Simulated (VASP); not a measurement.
# AlSiCN (an interface model) in VASP: notebook, part 2 of 2

VASP 6.6.1. The steps go on from the part before.

### 3 Relaxation of cell and atoms, PBE

Contents of INCAR:

```
SYSTEM = AlSiCN
ALGO     = Normal         ! electronic algorithm
EDIFF    = 1E-7           ! SCF threshold, eV
EDIFFG   = -0.02          ! ionic threshold
ENCUT    = 600            ! plane-wave cutoff, eV
GGA      = PE             ! functional
IBRION   = 2              ! ionic algorithm
ISIF     = 3              ! what is computed and relaxed
ISMEAR   = 0              ! smearing method
KPAR     = 8            
LASPH    = .True.         ! aspherical terms in the spheres
LATTICE_CONSTRAINTS= .FALSE. .FALSE. .TRUE.
LCHARG   = .False.        ! write CHGCAR
LREAL    = .False.        ! projectors in reciprocal space
LWAVE    = .False.        ! write WAVECAR
NELM     = 100            ! most SCF steps
NSW      = 60             ! ionic steps
PREC     = Accurate       ! precision mode
SIGMA    = 0.05           ! smearing width, eV
```

Contents of KPOINTS:

```
k-points
0
Gamma
  7 4 2
  0 0 0
```

Contents of POSCAR:

```
AlSiCN
1.0
    3.1022835425      0.0000000000      0.0000000000
    0.0000000000      5.0256993388      0.0000000000
    0.0000000000      0.0000000000     10.7469888022
Al N Si C
4 4 4 4
Direct
    0.0000000000      0.0000000000      0.1685223763
    0.5000000000      0.0000000000      0.4213059406
    0.5000000000      0.5000000000      0.0842611881
    0.0000000000      0.5000000000      0.3370447525
    0.0000000000      0.6220000000      0.1685223763
    0.5000000000      0.6220000000      0.4213059406
    0.5000000000      0.1220000000      0.0842611881
    0.0000000000      0.1220000000      0.3370447525
    0.0000000000      0.0000000000      0.6703780858
    0.5000000000      0.0000000000      0.9175945215
    0.5000000000      0.5000000000      0.5879726073
    0.0000000000      0.5000000000      0.8351890429
    0.0000000000      0.6220000000      0.6703780858
    0.5000000000      0.6220000000      0.9175945215
    0.5000000000      0.1220000000      0.5879726073
    0.0000000000      0.1220000000      0.8351890429
```

Potentials or basis: VASP PAW PBE potentials, release 64 (Al, N, Si, C).

Run with:

```
cat potpaw_PBE.64/Al/POTCAR potpaw_PBE.64/N/POTCAR potpaw_PBE.64/Si/POTCAR potpaw_PBE.64/C/POTCAR > POTCAR
mpirun -np 8 vasp_std > vasp.out
```

OUTCAR:

```text
SYSTEM = AlSiCN
   EDIFF = 1E-7
   EDIFFG = -0.02
   ENCUT = 600
   GGA = PE
   IBRION = 2
   ISIF = 3
   ISMEAR = 0
   LASPH = .True.
   LREAL = .False.
   NELM = 100
   NSW = 60
   PREC = Accurate

 ion  position               nearest neighbor table
   1  0.000  0.000  0.169-   7 1.90   7 1.90   5 1.90   8 1.91   3 3.09   3 3.09   3 3.09   3 3.09
                             4 3.10   4 3.10  10 3.11  10 3.11   2 3.13   2 3.13
   2  0.500  0.000  0.421-  15 1.89   8 1.90   8 1.90   6 1.90  11 3.09  11 3.09   4 3.09   4 3.09
                             4 3.09   4 3.09   9 3.09   9 3.09   1 3.13   1 3.13
   3  0.500  0.500  0.084-  14 1.89   5 1.90   5 1.90   7 1.90  10 3.09  10 3.09   1 3.09   1 3.09
                             1 3.09   1 3.09  12 3.09  12 3.09   4 3.13   4 3.13
   4  0.000  0.500  0.337-   6 1.90   6 1.90   8 1.90   5 1.91   2 3.09   2 3.09   2 3.09   2 3.09
                             1 3.10   1 3.10  11 3.11  11 3.11   3 3.13   3 3.13
   5  0.000  0.622  0.169-   3 1.90   3 1.90   1 1.90   4 1.91
   6  0.500  0.622  0.421-  11 1.89   4 1.90   4 1.90   2 1.90
   7  0.500  0.122  0.084-  10 1.89   1 1.90   1 1.90   3 1.90
   8  0.000  0.122  0.337-   2 1.90   2 1.90   4 1.90   1 1.91
   9  0.000  0.000  0.670-  16 1.87  15 1.89  15 1.89  13 1.90  12 3.07  12 3.07  10 3.08  10 3.08
                            11 3.08  11 3.08  11 3.08  11 3.08   2 3.09   2 3.09
  10  0.500  0.000  0.918-  16 1.89  16 1.89   7 1.89  14 1.90   9 3.08   9 3.08  12 3.08  12 3.08
                            12 3.08  12 3.08   3 3.09   3 3.09   1 3.11   1 3.11
  11  0.500  0.500  0.588-  13 1.89  13 1.89   6 1.89  15 1.90  12 3.08  12 3.08   9 3.08   9 3.08
                             9 3.08   9 3.08   2 3.09   2 3.09   4 3.11   4 3.11
  12  0.000  0.500  0.835-  13 1.87  14 1.89  14 1.89  16 1.90   9 3.07   9 3.07  11 3.08  11 3.08
                            10 3.08  10 3.08  10 3.08  10 3.08   3 3.09   3 3.09
  13  0.000  0.622  0.670-  12 1.87  11 1.89  11 1.89   9 1.90
  14  0.500  0.622  0.918-  12 1.89  12 1.89   3 1.89  10 1.90
  15  0.500  0.122  0.588-   9 1.89   9 1.89   2 1.89  11 1.90
  16  0.000  0.122  0.835-   9 1.87  10 1.89  10 1.89  12 1.90

  LATTYP: Found a simple orthorhombic cell.
 ALAT       =     3.1022835425
 B/A-ratio  =     1.6200000000
 C/A-ratio  =     3.4642187456

  Lattice vectors:

 A1 = (   3.1022835425,   0.0000000000,   0.0000000000)
 A2 = (   0.0000000000,   5.0256993388,   0.0000000000)
 A3 = (   0.0000000000,   0.0000000000,  10.7469888022)

Analysis of symmetry for initial positions (statically):
=====================================================================
[... 188 lines left out ...]
  volume of cell :      167.56
 maximum number of plane-waves:      5634
 NGX is ok and might be reduce to    28
   NGX = 13   NGY = 21   NGZ = 43

--------------------------------------- Ionic step        1  -------------------------------------------

 number of electron      63.9999999 magnetization

 Free energy of the ion-electron system (eV)
  ---------------------------------------------------
  ext. energy  EPLUGINS =         0.00000000
  ---------------------------------------------------
  free energy    TOTEN  =      -119.00427457 eV

  energy without entropy =     -119.00427457  energy(sigma->0) =     -119.00427457

------------------------ aborting loop because EDIFF is reached ----------------------------------------

  FORCE on cell =-STRESS in cart. coord.  units (eV):
  Direction    XX          YY          ZZ          XY          YZ          ZX
  --------------------------------------------------------------------------------------
  -------------------------------------------------------------------------------------
  Total        1.0718554      2.9041009      2.4462987      0.0000000      0.0000000      0.0000000
  in kB       10.2490116     27.7688241     23.3913499      0.0000000      0.0000000      0.0000000
  external PRESSURE =      20.4697285 kB  Pullay stress =       0.0000000 kB
[... 131 lines left out ...]
  FREE ENERGIE OF THE ION-ELECTRON SYSTEM (eV)
  ---------------------------------------------------
  free  energy   TOTEN  =      -119.2101168198 eV

  energy  without entropy=     -119.2101168198  energy(sigma->0) =     -119.21011682

[... ionic steps 4 to 14 ...]

--------------------------------------- Ionic step       15  -------------------------------------------

 number of electron      64.0000000 magnetization

------------------------ aborting loop because EDIFF is reached ----------------------------------------
[... 95 lines left out ...]
--------------------------------------- Ionic step       17  -------------------------------------------

 number of electron      64.0000000 magnetization

 Free energy of the ion-electron system (eV)
  ---------------------------------------------------
  ext. energy  EPLUGINS =         0.00000000
  ---------------------------------------------------
  free energy    TOTEN  =      -119.30660542 eV

  energy without entropy =     -119.30660542  energy(sigma->0) =     -119.30660542

 E-fermi :   7.9157     XC(G=0): -11.0815

 val. band max:        7.6835043838   @ k =   0.0000   0.0000   0.0000
 cond. band min:      10.7093490724   @ k =   0.2857   0.0000   0.0000
 fundamental gap:      3.0258446887
 Fermi energy:         7.9156922551

 k-point     1 :       0.0000    0.0000    0.0000
  band No.  band energies     occupation
      1      -8.7663      2.00000
      2      -8.1413      2.00000
      3      -7.1604      2.00000
      4      -6.6806      2.00000
      5      -6.3740      2.00000
      6      -5.0035      2.00000
[... 1088 lines left out ...]
  FREE ENERGIE OF THE ION-ELECTRON SYSTEM (eV)
  ---------------------------------------------------
  free  energy   TOTEN  =      -119.3066054239 eV

  energy  without entropy=     -119.3066054239  energy(sigma->0) =     -119.30660542

 reached required accuracy - stopping structural energy minimisation
```

CONTCAR:

```text
AlSiCN
   1.00000000000000
     3.1022835424999999    0.0000000000000000    0.0000000000000000
     0.0000000000000000    5.0256993388000000    0.0000000000000000
     0.0000000000000000    0.0000000000000000   10.7848764857784065
  Al              N               Si              C
     4     4     4     4
Direct
     0.0000000000000000    0.9890565300557703    0.1668106718369702
     0.5000000000000000    0.9962339701543528    0.4206483223035750
     0.5000000000000000    0.4962339701543524    0.0849188063964260
     0.0000000000000000    0.4890565300557705    0.3387564569630254
     0.0000000000000000    0.6101053759172061    0.1733136412676459
     0.5000000000000000    0.6104383964466213    0.4256489397558051
[... 8 lines left out ...]
     0.5000000000000000    0.1336610538720267    0.5922189732467351
     0.0000000000000000    0.1331651768386765    0.8395367164982008

  0.00000000E+00  0.00000000E+00  0.00000000E+00
  0.00000000E+00  0.00000000E+00  0.00000000E+00
  0.00000000E+00  0.00000000E+00  0.00000000E+00
  0.00000000E+00  0.00000000E+00  0.00000000E+00
  0.00000000E+00  0.00000000E+00  0.00000000E+00
  0.00000000E+00  0.00000000E+00  0.00000000E+00
[... 8 lines left out ...]
  0.00000000E+00  0.00000000E+00  0.00000000E+00
  0.00000000E+00  0.00000000E+00  0.00000000E+00
```

It took 6.2 min on 8 MPI ranks of Intel Xeon Platinum 8488C (Sapphire Rapids), shared host; peak memory 0.46 GiB.

What came out:

* Free energy: -119.3066 eV
* Relaxed volume: 10.51 Å³/atom
* Relaxed cell: a = 3.102 Å, b = 5.026 Å, c = 10.785 Å, α = 90.00°, β = 90.00°, γ = 90.00°
* Space group after relaxing (to 0.05 Å): Pmc2_1 (No. 26)
* Energy gained by relaxing: 18.9 meV/atom
* Ionic steps: 17
* Pressure after relaxing: 1.2 GPa
* Largest force after relaxing: 0.014 eV/Å
* Band gap on the k mesh: 3.03 eV, indirect (least direct gap 3.29 eV)

Forces in eV/Å, atoms in the order of the input:
```
Al   0.000 -0.004 -0.004
Al   0.000  0.000 -0.002
Al   0.000  0.000  0.002
Al   0.000 -0.004  0.004
N    0.000  0.001 -0.007
N    0.000  0.000  0.000
N    0.000  0.000  0.000
N    0.000  0.001  0.007
Si   0.000  0.000 -0.008
Si   0.000  0.004  0.009
Si   0.000  0.004 -0.009
Si   0.000  0.000  0.008
C    0.000 -0.003 -0.007
C    0.000  0.002 -0.014
C    0.000  0.002  0.014
C    0.000 -0.003  0.007
```

Stress tensor (GPa, compression positive):
```
 0.69  0.00  0.00
 0.00  2.96  0.00
 0.00  0.00 -0.02
```

Step by step:
```csv
step,energy change (eV),largest force (eV/Å),pressure (GPa),volume (Å³)
1,0.0000,1.5784,2.05,167.56
2,-0.1307,1.0848,0.69,168.79
3,-0.2058,0.5662,0.98,168.32
4,-0.2598,0.3525,1.41,168.00
5,-0.2602,0.3453,1.37,168.02
6,-0.2787,0.1522,1.22,168.13
7,-0.2803,0.1731,1.16,168.18
8,-0.2897,0.1023,1.05,168.27
9,-0.2919,0.1582,0.97,168.34
10,-0.2987,0.1039,1.35,168.04
11,-0.2993,0.1095,1.50,167.92
12,-0.3011,0.0720,1.06,168.28
13,-0.3015,0.0374,1.19,168.17
14,-0.3021,0.0210,1.16,168.19
15,-0.3022,0.0292,1.15,168.20
16,-0.3023,0.0329,1.25,168.12
17,-0.3023,0.0141,1.21,168.15
```

Final structure:
```cif
data_structure
_symmetry_space_group_name_H-M 'P 1'
_symmetry_Int_Tables_number 1
_cell_length_a 3.1023
_cell_length_b 5.0257
_cell_length_c 10.7849
_cell_angle_alpha 90.000
_cell_angle_beta 90.000
_cell_angle_gamma 90.000
_cell_volume 168.15
loop_
_atom_site_label
_atom_site_type_symbol
_atom_site_fract_x
_atom_site_fract_y
_atom_site_fract_z
_atom_site_occupancy
Al1 Al 0.00000 0.98906 0.16681 1
Al2 Al 0.50000 0.99623 0.42065 1
Al3 Al 0.50000 0.49623 0.08492 1
Al4 Al 0.00000 0.48906 0.33876 1
N1 N 0.00000 0.61011 0.17331 1
N2 N 0.50000 0.61044 0.42565 1
N3 N 0.50000 0.11044 0.07992 1
N4 N 0.00000 0.11011 0.33225 1
Si1 Si 0.00000 0.01094 0.67166 1
Si2 Si 0.50000 0.00440 0.91800 1
Si3 Si 0.50000 0.50440 0.58757 1
Si4 Si 0.00000 0.51094 0.83390 1
C1 C 0.00000 0.63317 0.66603 1
C2 C 0.50000 0.63366 0.91335 1
C3 C 0.50000 0.13366 0.59222 1
C4 C 0.00000 0.13317 0.83954 1
```

Expect the measured gap to be larger: semilocal functionals such as PBE lack the derivative discontinuity.

### 4 Electrostatic potential, PBE

This run uses another cell than the first one, of 10.51 Å³/atom, 1.004 times its volume.

Contents of INCAR:

```
ALGO = Normal ; EDIFF = 1E-7
ENCUT = 520 ; GGA = PE
ISIF = 2 ; ISMEAR = 0
KPAR = 8 ; LASPH = T
LCHARG = T ; LREAL = F
LVHAR = T ; LWAVE = F
NELM = 100 ; PREC = Accurate
SIGMA = 0.05
```

Contents of KPOINTS:

```
k-points
0
Gamma
  7 4 2
```

Contents of POSCAR:

```
AlSiCN                                  
1.0
    3.1022835425      0.0000000000      0.0000000000
    0.0000000000      5.0256993388      0.0000000000
    0.0000000000      0.0000000000     10.7848764858
  Al              N               Si              C             
     4     4     4     4
Direct
     0.0000000000000000    0.9890565300557703    0.1668106718369702
     0.5000000000000000    0.9962339701543528    0.4206483223035750
     0.5000000000000000    0.4962339701543524    0.0849188063964260
     0.0000000000000000    0.4890565300557705    0.3387564569630254
     0.0000000000000000    0.6101053759172061    0.1733136412676459
     0.5000000000000000    0.6104383964466213    0.4256489397558051
     0.5000000000000000    0.1104383964466213    0.0799181889441959
     0.0000000000000000    0.1101053759172060    0.3322534875323498
     0.0000000000000000    0.0109405839929202    0.6716642760000939
     0.5000000000000000    0.0043989127224261    0.9179992322506343
     0.5000000000000000    0.5043989127224259    0.5875678965493685
     0.0000000000000000    0.5109405839929201    0.8339028526999070
     0.0000000000000000    0.6331651768386766    0.6660304122018001
     0.5000000000000000    0.6336610538720266    0.9133481555532676
     0.5000000000000000    0.1336610538720267    0.5922189732467351
     0.0000000000000000    0.1331651768386765    0.8395367164982008
```

Run with:

```
cat potpaw_PBE.64/Al/POTCAR potpaw_PBE.64/N/POTCAR potpaw_PBE.64/Si/POTCAR potpaw_PBE.64/C/POTCAR > POTCAR
mpirun -np 8 vasp_std > vasp.out
```

Wall time 29 s (8 MPI ranks of Intel Xeon Platinum 8488C (Sapphire Rapids), shared host); peak memory 0.37 GiB.

Results (log left out):

* Free energy: -119.2956 eV
* Pressure: 1.3 GPa
* Largest force: 0.014 eV/Å
* Band gap on the k mesh: 3.03 eV, indirect (least direct gap 3.29 eV)

Forces on the atoms (eV/Å):
```
Al   0.000 -0.004 -0.004
Al   0.000 -0.001 -0.004
Al   0.000 -0.001  0.004
Al   0.000 -0.004  0.004
N    0.000  0.001 -0.008
N    0.000  0.000  0.001
N    0.000  0.000 -0.001
N    0.000  0.001  0.008
Si   0.000  0.000 -0.008
Si   0.000  0.005  0.010
Si   0.000  0.005 -0.010
Si   0.000  0.000  0.008
C    0.000 -0.003 -0.007
C    0.000  0.002 -0.014
C    0.000  0.002  0.014
C    0.000 -0.003  0.007
```

Stress tensor (GPa, compression positive):
```
0.82 0.00 0.00
0.00 3.09 0.00
0.00 0.00 0.11
```

Levels at points of the mesh, in eV from the valence-band top:
```
           k point  band 30  band 31  band 32  band 33  band 34  band 35
(0.00, 0.00, 0.00)    -0.64    -0.04     0.00     3.29     3.66     4.29
(0.00, 0.50, 0.00)    -0.92    -0.88    -0.88     3.54     3.54     4.45
(0.00, 0.00, 0.50)    -0.64    -0.04     0.00     3.36     3.93     4.31
(0.00, 0.50, 0.50)    -1.19    -0.95    -0.95     3.66     3.66     4.13
```

### 5 The runs side by side

| task | cell | cutoff (eV) | gap on the mesh (eV) | pressure (GPa) | largest force (eV/Å) |
| --- | --- | --- | --- | --- | --- |
| electrostatic potential | Pmc2_1, 10.47 Å³/atom | 520 | 3.03 | 2.2 | 1.58 |
| relaxation of cell and atoms | relaxed | 600 | 3.03 | 1.2 | 0.01 |
| electrostatic potential | Pmc2_1, 10.51 Å³/atom | 520 | 3.03 | 1.3 | 0.01 |

Alike in all rows: level PBE; potentials or basis VASP PAW PBE potentials, release 64 (Al, N, Si, C); no spin polarisation; k mesh 7 × 4 × 2; smearing gaussian 0.05 eV.

Absolute energies hang on the potentials; compare differences alone.
